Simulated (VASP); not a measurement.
A convergence study with VASP on Tb (hcp): one setting is varied, all else stays as given below, so the limit is that of these other settings.

```yaml
crystal:
  lattice:
    - [1.80000, -3.11769, 0.00000]
    - [1.80000, 3.11769, 0.00000]
    - [0.00000, 0.00000, 5.69000]
  atoms:
    - { symbol: Tb, position: [0.33333, 0.66667, 0.25000] }
    - { symbol: Tb, position: [0.66667, 0.33333, 0.75000] }
```

Calculation: PBE GGA, VASP's PBE PAW potentials (set 64) (plane waves; VASP). The tightest run used: 550 eV cut-off, 17×17×9 Monkhorst-Pack mesh, first-order Methfessel-Paxton smearing of 0.10 eV, potentials Tb_3. Along each axis, an even number of divisions shifts the mesh off Γ and an odd number keeps it on Γ. In-plane shifts break the hexagonal symmetry of the mesh, so even and odd meshes needn't converge as one smooth series.

The 4f electrons are frozen in the core of the lanthanide potential, so the 4f levels and their magnetism are missing from this metal.

```
setting     E (eV/atom)  pressure (GPa)  irreducible k-points
----------  -----------  --------------  --------------------
1×1×1 mesh      -5.3090           26.20                     1
2×2×1 mesh      -4.4265            1.42                     2
3×3×2 mesh      -4.5937           -0.80                     3
4×4×2 mesh      -4.5736            0.52                     6
5×5×3 mesh      -4.5317            0.65                    10
6×6×3 mesh      -4.5633           -0.17                    24
7×7×4 mesh      -4.5606            0.25                    16
8×8×4 mesh      -4.5617            0.25                    40
```

Q: These are the cheaper rows. Estimate the results at 17×17×9 mesh, and how far the last row shown lies from them.

A: 
| quantity | tightest run | last row shown is off by |
|---|---|---|
| E (eV/atom) | -4.5549 | -0.0069 |
| pressure (GPa) | 0.50 | -0.25 |

Left out are rungs that failed or repeat a setting and relaxations that didn't move; long series are thinned to 24 rows.

The compound is Tb in the hcp structure. The cell was not relaxed at this level.
